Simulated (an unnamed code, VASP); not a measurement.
## SiC in two plane-wave programs

Wanted: the spread between two codes on one cell, functional and k mesh. The cell comes out of the VASP series on this material, whose earlier steps may have relaxed, scaled or displaced it; both programs get it as it stands.

Calculated with the unnamed code; plane waves, with VASP 6.6.1 beside it; relaxation of cell and atoms at LDA and single point at HSE06.

### Step 1. Starting point

It takes space group F-43m (No. 216, cubic). Conventional cell: a = 4.330 Å, b = 4.330 Å, c = 4.330 Å, α = 90.00°, β = 90.00°, γ = 90.00°. Nearest to Si lie 4 C at 1.88 Å. C has 4 Si at 1.88 Å nearest. Farther neighbours are not listed.

### Step 2. VASP: relaxation of cell and atoms, LDA

The relaxed volume is the usual yardstick between codes: its relative difference is about their pressure difference at one cell divided by the bulk modulus.

Lines of VASP's logs that name or quote its potential files are left out.

Contents of INCAR:

```
SYSTEM = SiC
PREC = Accurate
ENCUT = 600
EDIFF = 1E-07
NELM = 120
ISMEAR = 0
SIGMA = 0.02
LREAL = .FALSE.
ALGO = Normal
GGA = CA
NBANDS = 10
LORBIT = 11
LWAVE = .FALSE.
LCHARG = .FALSE.
KPAR = 16
IBRION = 2
NSW = 40
ISIF = 3
EDIFFG = -0.005
POTIM = 0.4
```

Contents of POSCAR:

```
SiC
1.0
    0.0000000000      2.1652404209      2.1652404209
    2.1652404209      0.0000000000      2.1652404209
    2.1652404209      2.1652404209      0.0000000000
Si C
1 1
Direct
    0.0000000000      0.0000000000      0.0000000000
    0.2500000000      0.2500000000      0.2500000000
```

Contents of KPOINTS:

```
Automatic mesh
0
Gamma
12 12 12
0 0 0
```

Potentials, in the order of the species: Si and C (LDA family, release 64).

Command:

```console
mpirun -np 16 vasp_std
```

Numbers of over 12 decimals in the logs are rounded to 6 here.

The program printed:

```text
[banner, memory and clock lines left out]
running   16 mpi-ranks, on    1 nodes
 distrk:  each k-point on    1 cores,   16 groups
 distr:  one band on    1 cores,    1 groups

 POSCAR found type information on POSCAR SiC
 POSCAR found :  2 types and       2 ions
|                                                                             |
|           W    W    AA    RRRRR   N    N  II  N    N   GGGG   !!!           |
|           W    W   A  A   R    R  NN   N  II  NN   N  G    G  !!!           |
|           W    W  A    A  R    R  N N  N  II  N N  N  G       !!!           |
|           W WW W  AAAAAA  RRRRR   N  N N  II  N  N N  G  GGG   !            |
|           WW  WW  A    A  R   R   N   NN  II  N   NN  G    G                |
|           W    W  A    A  R    R  N    N  II  N    N   GGGG   !!!           |
|                                                                             |
|     For optimal performance we recommend to set                             |
|       NCORE = 2 up to number-of-cores-per-socket                            |
|     NCORE specifies how many cores store one orbital (NPAR=cpu/NCORE).      |
|     This setting can greatly improve the performance of VASP for DFT.       |
|     The default, NCORE=1 might be grossly inefficient on modern             |
|     multi-core architectures or massively parallel machines. Do your        |
|     Unfortunately you need to use the default for GW and RPA                |
|     calculations (for HF NCORE is supported but not extensively tested      |
|     yet).                                                                   |
|                                                                             |

 LDA part: xc-table for (Slater(with rela. corr.)+CA(PZ))
 , standard interpolation
 POSCAR, INCAR and KPOINTS ok, starting setup
 FFT: planning ... GRIDC
 FFT: planning ... GRID_SOFT
 FFT: planning ... GRID
 WAVECAR not read
 entering main loop
       N       E                     dE             d eps       ncg     rms          rms(c)
DAV:   1     0.408551955501E+01    0.40855E+01   -0.44454E+03  1504   0.771E+02
DAV:   2    -0.180102019773E+02   -0.22096E+02   -0.20958E+02  1842   0.117E+02
DAV:   3    -0.187329053029E+02   -0.72270E+00   -0.72107E+00  1674   0.186E+01
DAV:   4    -0.187365577239E+02   -0.36524E-02   -0.36521E-02  1648   0.166E+00
DAV:   5    -0.187365775732E+02   -0.19849E-04   -0.19849E-04  1722   0.113E-01    0.926E+00
DAV:   6    -0.167409859563E+02    0.19956E+01   -0.75459E+00  1500   0.132E+01    0.408E+00
DAV:   7    -0.166657216049E+02    0.75264E-01   -0.39124E-01  1688   0.391E+00    0.182E+00
DAV:   8    -0.166451482411E+02    0.20573E-01   -0.27112E-02  1524   0.107E+00    0.177E-01
DAV:   9    -0.166447869610E+02    0.36128E-03   -0.17986E-03  1776   0.248E-01    0.949E-02
DAV:  10    -0.166448014010E+02   -0.14440E-04   -0.11168E-04  1532   0.709E-02    0.319E-02
DAV:  11    -0.166448018268E+02   -0.42573E-06   -0.30540E-06  1718   0.119E-02    0.134E-02
DAV:  12    -0.166448016038E+02    0.22292E-06   -0.68107E-07  1496   0.428E-03    0.594E-04
DAV:  13    -0.166448016031E+02    0.74874E-09   -0.28133E-08   750   0.115E-03
   1 F= -.16644802E+02 E0= -.16644802E+02  d E =-.166448E+02
 curvature:   0.00 expect dE= 0.000E+00 dE for cont linesearch  0.000E+00
 trial: gam= 0.00000 g(F)=  0.154E-47 g(S)=  0.712E-07 ort = 0.000E+00 (trialstep = 0.100E+01)
 search vector abs. value=  0.713E-07
 reached required accuracy - stopping structural energy minimisation
```

Parts of OUTCAR (step 2):

```text
ion  position               nearest neighbor table
   1  0.000  0.000  0.000-   2 1.88   2 1.88   2 1.88   2 1.88
   2  0.250  0.250  0.250-   1 1.88   1 1.88   1 1.88   1 1.88

  LATTYP: Found a face centered cubic cell.
 ALAT       =     4.3304808418

 Subroutine GETGRP returns: Found 24 space group operations
 (whereof 24 operations were pure point group operations)

The static configuration has the point symmetry T_d .

 Found     72 irreducible k-points:

   k-points           NKPTS =     72   k-points in BZ     NKDIM =     72   number of bands    NBANDS=     10

   dimension x,y,z NGX =    24 NGY =   24 NGZ =   24
   dimension x,y,z NGXF=    48 NGYF=   48 NGZF=   48

   ENCUT  =  600.0 eV  44.10 Ry    6.64 a.u.   6.12  6.12  6.12*2*pi/ulx,y,z

   NELECT =       8.0000    total number of electrons

 k-points in reciprocal lattice and weights: Automatic mesh
   0.00000000  0.00000000  0.00000000       0.001
   0.08333333  0.00000000  0.00000000       0.005
   0.16666667  0.00000000  0.00000000       0.005
   0.25000000  0.00000000  0.00000000       0.005
   0.33333333  0.00000000  0.00000000       0.005
   0.41666667  0.00000000  0.00000000       0.005
   0.50000000  0.00000000  0.00000000       0.002
   0.08333333  0.08333333  0.00000000       0.003
   0.16666667  0.08333333  0.00000000       0.014
[...]
-0.33333333  0.50000000  0.16666667       0.007
  -0.25000000  0.50000000  0.25000000       0.003

 average (electrostatic) potential at core
       1 -81.6675       2 -48.7625

 E-fermi :   8.4189

 k-point     1 :       0.0000    0.0000    0.0000
  band No.  band energies     occupation
      1      -7.1862      2.00000
      2       8.2784      2.00000
      3       8.2784      2.00000
      4       8.2784      2.00000
      5      14.7943      0.00000
      6      15.6028      0.00000
      7      15.6028      0.00000
      8      15.6028      0.00000
      9      22.8496      0.00000
    ...

 k-point     2 :       0.0833    0.0000    0.0000
  band No.  band energies     occupation
      1      -7.0480      2.00000
      2       7.5583      2.00000
      3       8.1825      2.00000
      4       8.1825      2.00000
      5      14.9726      0.00000
      6      15.7799      0.00000
      7      15.7799      0.00000
      8      15.7967      0.00000
      9      22.0794      0.00000
    ...

 k-point     3 :       0.1667    0.0000    0.0000
  band No.  band energies     occupation
      1      -6.6369      2.00000
      2       5.9132      2.00000
      3       7.9457      2.00000
      4       7.9457      2.00000
      5      14.7554      0.00000
      6      16.1218      0.00000
      7      16.1218      0.00000
      8      16.7374      0.00000
      9      21.2731      0.00000
    ...

  Total        0.0011091      0.0011091      0.0011091      0.0000000      0.0000000     -0.0000000
  in kB        0.0875247      0.0875247      0.0875247      0.0000000      0.0000000     -0.0000000
  external PRESSURE =       0.0875247 kB  Pullay stress =       0.0000000 kB

  energy-cutoff  :      600.00
  volume of cell :       20.30
      direct lattice vectors                 reciprocal lattice vectors
     0.000000000  2.165240421  2.165240421    -0.230921239  0.230921239  0.230921239
     2.165240421  0.000000000  2.165240421     0.230921239 -0.230921239  0.230921239
     2.165240421  2.165240421  0.000000000     0.230921239  0.230921239 -0.230921239

 POSITION                                       TOTAL-FORCE (eV/Angst)
 -----------------------------------------------------------------------------------
      0.00000      0.00000      0.00000         0.000000      0.000000     -0.000000
      1.08262      1.08262      1.08262        -0.000000     -0.000000      0.000000
 -----------------------------------------------------------------------------------
    total drift:                                0.000000      0.000000      0.000000

  FREE ENERGIE OF THE ION-ELECTRON SYSTEM (eV)
  ---------------------------------------------------
  free  energy   TOTEN  =       -16.6448016031 eV

  energy  without entropy=      -16.6448016031  energy(sigma->0) =      -16.64480160

 reached required accuracy - stopping structural energy minimisation

 total charge
# of ion       s       p       d       tot
------------------------------------------
    1        0.714   0.997   0.000   1.711
    2        0.829   1.729   0.000   2.558
--------------------------------------------------
tot          1.543   2.726   0.000   4.269

[... 3 further parts left out ...]
```

CONTCAR:

```
SiC
   1.00000000000000
     0.0000000000000000    2.1652404209000000    2.1652404209000000
     2.1652404209000000    0.0000000000000000    2.1652404209000000
     2.1652404209000000    2.1652404209000000    0.0000000000000000
  Si              C
     1     1
Direct
     0.0000000000000000    0.0000000000000000    0.0000000000000000
     0.2500000000000000    0.2500000000000000    0.2500000000000000
```

The gap is read on the k-mesh alone, so it is an upper bound where the band edges lie off the mesh. The run keeps the 24 symmetry operations of its start, so it cannot find a distortion of lower symmetry.

### Step 3. The unnamed code: relaxation of cell and atoms, LDA

The unnamed code runs on its default PAW (the set named soft_2) files.

The same cell, functional (in two slightly different forms), mesh and smearing now go to the unnamed code, which takes its cutoff from its data sets.

Contents of input.yaml:

```yaml
crystal:
  lattice:
    - [0.0, 2.1652404209, 2.1652404209]
    - [2.1652404209, 0.0, 2.1652404209]
    - [2.1652404209, 2.1652404209, 0.0]
  atoms:
    - { symbol: Si, position: [0.0, 0.0, 0.0] }
    - { symbol: C, position: [0.25, 0.25, 0.25] }
hamiltonian:
  xc: lda
  pseudopotentials: { kind: paw }
kpoints:
  mp_grid: { grid: [12, 12, 12] }
scf:
  occupations: { method: gaussian, width: 0.02 }
relax:
  f_tol: 0.01
  max_steps: 60
  cell: { stress_tol: 0.05 }
output:
  forces: true
  stress: true
```

Command:

```console
dft run input.yaml --threads 4 --pin off --max-ram 9216MiB --backend cpu --events-out ev --progress --plain --runs-dir out
```

The program printed:

```text
Engine: dft, x86_64-unknown-linux-gnu
Pseudopotentials: kind: paw
Pseudopotential: Si, paw, valence charge 4, recommended cutoff 420 eV (normal), Si.paw
Pseudopotential: C, paw, valence charge 4, recommended cutoff 420 eV (normal), C.paw
Functional definition: SPW92
  exchange = slater_x
  correlation = pw_c
Crystal: 2 atoms, lattice volume = 20.302 Å³
Basis set: ecut = 420 eV, 411 PW (Γ)
Bands: 8, of which v1, the nominal top of the filled ones, is band 4 counted from 1 (3 counted from 0)
Symmetry: 24 space group operations
Space group: F-43m (ITA 216), of the structure as read, at distance tolerance 2.7e-5 Å
k-points: 72 of 1728 (time reversal used)
Non-local potential: Si, projectors of the file, l = 0: 2, l = 1: 2, l = 2: 2
Non-local potential: C, projectors of the file, l = 0: 2, l = 1: 2, l = 2: 1
PAW form: soft (Blöchl's): semilocal exchange-correlation on the pseudo side does not see the compensation charge
PAW frozen core: Si, regenerated for the run's functional, and the local potential with it (the file was generated under x = pbe(κ = 0.804, μ = 0.219515), c = pbe(β = 0.066725))
PAW frozen core: C, regenerated for the run's functional, and the local potential with it (the file was generated under x = pbe(κ = 0.804, μ = 0.219515), c = pbe(β = 0.066725))
PAW one-centre angular grid: Si, 110 points (default); XC on 64 Gauss nodes
PAW one-centre angular grid: C, 110 points (default); XC on 64 Gauss nodes
Initial density: superposition of atomic densities (neutral atoms: chi_scale 0, normalization atom), corrected by the library's trained network
Initial wavefunctions: pseudopotential atomic-orbital guess
Functional: x = slater, c = lda
SCF iter   1: F=—  HF=-852.204223 eV  |F-HF|=—  |Δ(HF+E_count)|=         —  Δρ=7.56e-3  dr2=1.17e-2  ethr=1.77e-3  ⟨swp⟩=6.1  Hψ=4887  notcnv=0
preconditioner: auto → none  [insulator: Δε(μ)=1.230 eV  Ē_g=14.059 eV  σ=0.020 eV  W_gap=1.00  n_scr=0 (ndim 8)  ℏωp=23.3 eV  f_vac=0.000  D(μ)=0.00/eV (n_scr^D=0)  ε∞_Penn≈3.7]
SCF iter   2: F=—  HF=-852.201077 eV  |F-HF|=—  |Δ(HF+E_count)|=   3.15e-3  Δρ=3.46e-3  dr2=1.15e-3  ethr=1.46e-4  ⟨swp⟩=2.3  Hψ=1489  notcnv=0
SCF iter   3: F=—  HF=-852.200773 eV  |F-HF|=—  |Δ(HF+E_count)|=   3.04e-4  Δρ=1.46e-3  dr2=1.69e-4  ethr=1.43e-5  ⟨swp⟩=2.5  Hψ=1062  notcnv=0
SCF iter   4: F=—  HF=-852.200732 eV  |F-HF|=—  |Δ(HF+E_count)|=   4.08e-5  Δρ=2.95e-4  dr2=7.37e-6  ethr=2.11e-6  ⟨swp⟩=1.0  Hψ=576  notcnv=0
SCF iter   5: F=—  HF=-852.200732 eV  |F-HF|=—  |Δ(HF+E_count)|=   1.71e-7  Δρ=2.24e-5  dr2=4.47e-8  ethr=9.22e-8  ⟨swp⟩=1.3  Hψ=653  notcnv=0
SCF iter   6: F=-852.200732 eV  HF=-852.200732 eV  |F-HF|=7.09e-11  |Δ(HF+E_count)|=   8.08e-9  Δρ=1.41e-6  dr2=1.33e-10  ethr=5.58e-10  ⟨swp⟩=2.5  Hψ=1987  notcnv=0
SCF 1 converged in 6 iterations: F = -852.200732 eV  dr2 = 1.33e-10
  greatest PAW one-centre occupation: 0.639 electrons in one spin orbital (limit 2), on the C atom at site 1 (counted from 0), in its partial waves of l = 0
relax step   1: F+E_penalty+E_count = -852.20073174 eV  Δ(F+E_penalty+E_count) = +0.000e0 eV  max|allowed force component| = 4.811e-16 eV/Å  Δτ_max = 0.0000 Å  P = -0.238 GPa  Ω = 20.302 Å³  (6 SCF iters, dr2 threshold 1.00e-7 eV, accepted)
[...]
relax step   2: F+E_penalty+E_count = -852.20077091 eV  Δ(F+E_penalty+E_count) = -3.917e-5 eV  max|allowed force component| = 1.388e-16 eV/Å  Δτ_max = 0.0000 Å  P = -0.113 GPa  Ω = 20.291 Å³  energy of the carried Pulay correction = +2.718e-5 eV  (3 SCF iters, dr2 threshold 1.42e-7 eV, accepted)
[...]
relax step   3: F+E_penalty+E_count = -852.20079896 eV  Δ(F+E_penalty+E_count) = -2.805e-5 eV  max|allowed force component| = 1.110e-16 eV/Å  Δτ_max = 0.0000 Å  P = +0.001 GPa  Ω = 20.282 Å³  energy of the carried Pulay correction = +5.179e-5 eV  (3 SCF iters, dr2 threshold 3.20e-8 eV, accepted)
[...]
relax step   4: F+E_penalty+E_count = -852.20073379 eV  Δ(F+E_penalty+E_count) = +6.517e-5 eV  max|allowed force component| = 1.064e-16 eV/Å  Δτ_max = 0.0000 Å  P = -0.003 GPa  Ω = 20.282 Å³  stress off target by 3.04e-3 GPa  SCF on the basis re-selected at this cell (its energy is not comparable with the rows above)  (4 SCF iters)
basis re-selected at this cell: Δ(F+E_penalty+E_count) = +6.517e-5 eV, ΔP = -0.004 GPa vs the last step (what re-selecting the basis moved, of the pressure what is left beyond the Pulay correction that the steps carried, after the strain that the cell walked since its last selection, with what the two solves' SCF thresholds leave and, on support functions, any second-order correction that the steps lacked; it is no m [...]
SCF converged after 4 iterations
Free energy (F): -852.200734 eV
Harris-Foulkes:  -852.200734 eV  (|F-HF|=1.07e-11)
Internal energy: -852.200734 eV  (E = F + TS)
E sigma→0 (E₀):  -852.200734 eV
Fermi energy:    10.147078 eV
--- Per-component energies (eV) ---
  E_band       = 28.651811
  E_kinetic    = 136.794893
  E_local      = -105.056252  (includes V_loc(G=0)·N_el)
  E_nonlocal   = 54.184918
  E_hartree    = 31.578287
  E_xc         = -105.073107
  E_vxc        = -109.834073  (∫ρ·V_xc dr)
  E_paw        = -578.084902  (= ΣΔE_a)
  E_vpaw       = -10.594228  (= ΣTr[D̂ρ^β])
  E_aug_tail   = 0.000016  (compensation charges beyond the density's cutoff)
  E_ewald      = -286.691749
  E_core_change = 0.147163  (= ΣΔE_core)
  E_smearing   = -0.000000  (= −TS)
  E_closure    = -0.000000  (closes the sum)
  Σ components = -852.200734   (vs F -852.200734, Δ=0.00e0)
--- Forces (eV/Å), atoms counted from 1 ---
  atom   1  Si     0.00000000     0.00000000    -0.00000000
  atom   2  C      0.00000000     0.00000000     0.00000000
  max |Σ_I F_I| component: 7.40e-17 eV/Å
--- Stress (GPa, compression-positive) ---
       -0.003043      -0.000000      -0.000000
       -0.000000      -0.003043       0.000000
       -0.000000       0.000000      -0.003043
  P = ⅓ Tr σ = -0.0030 GPa (-0.030 kbar)
--- Relaxed structure (3 steps of the walk, 3 accepted, 1 SCFs on fresh bases) ---
  F+E_penalty+E_count = -852.20073379 eV   max|allowed force component| = 1.064e-16 eV/Å   (the final SCF, on the basis selected at the relaxed cell)
  cell:  # Å, volume = 20.2816 Å³
    - [0, 2.164498488074, 2.164498488074]
    - [2.164498488074, 0, 2.164498488074]
    - [2.164498488074, 2.164498488074, 0]
  atoms:
    - { symbol: Si, position: [0, 0, 0] }
    - { symbol: C, position: [0.25, 0.25, 0.25] }
```

Run time: 0.95 s. Hardware: 4 threads of Intel Xeon 6975P-C (Granite Rapids), shared host; peak memory 0.36 GiB; 3 s of CPU time.

### Step 4. Side by side

Known differences besides the PAW data sets themselves: the two LDA forms differ slightly; both relaxations stop at a tolerance, which leaves soft axes loose, and VASP keeps its plane-wave basis; the cutoff is 420 eV in the unnamed code and 600 eV in VASP; the unnamed code makes its cores anew for this functional, VASP keeps those of its LDA data sets; the unnamed code adds a Pulay correction to the stress that steers its cell, VASP none. Total energies have different zeros and are not compared.

The two programs side by side:

| quantity | unnamed code | VASP | difference |
| --- | --- | --- | --- |
| volume (Å³) | 20.28 | 20.30 | -0.10 % |
| edge a after relaxation, in the typed setting (Å) | 3.061 | 3.062 | -0.03 % |

The walks stopped with 0.00 GPa left in the unnamed code and 0.01 GPa in VASP; each walk ends within a tolerance, so the volume difference is uncertain by about these residues over the bulk modulus, most in soft cells.

(Part 1 of 2 ends here.)

[Lines on the potential files, build, host, timing and source positions are cut from VASP's logs without a mark.]

[Logs are printed without paths, hosts, clocks, repeated set-up lines and the standing remarks that a program may print on its own settings, such as how far it seeks lower states.]

[Hosts, paths, dates, database ids (printed as entryN), source tags and the programs' standing remarks are cut or masked in the printed files.]
